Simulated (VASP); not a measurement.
Given:

```yaml
crystal:
  lattice:
    - [1.65851, -2.87262, -0.02873]
    - [1.65851, 2.87262, 0.02873]
    - [0.00000, 0.05162, 5.16218]
  atoms:
    - { symbol: Sc, position: [0.33333, 0.66667, 0.25000] }
    - { symbol: Sc, position: [0.66667, 0.33333, 0.75000] }
```

All values below come from PBE GGA, VASP's PBE PAW potentials (set 64) (plane waves; VASP). Settings: 480 eV cut-off, 12×12×8 Γ-centred mesh, first-order Methfessel-Paxton smearing of 0.10 eV, potentials Sc_sv.

Q: Estimate the energy per atom (σ→0), band gap (on the k-mesh) with the smallest direct gap where there is one.

A: 
```yaml
band gap (on the k-mesh): none (metal, semimetal or under 0.01 eV)
energy per atom (σ→0): -6.248 eV/atom
```

The absolute energy has meaning only against runs of the same code, potentials and settings.

The compound is Sc in the hcp structure. This cell was strained or had an atom moved on purpose.
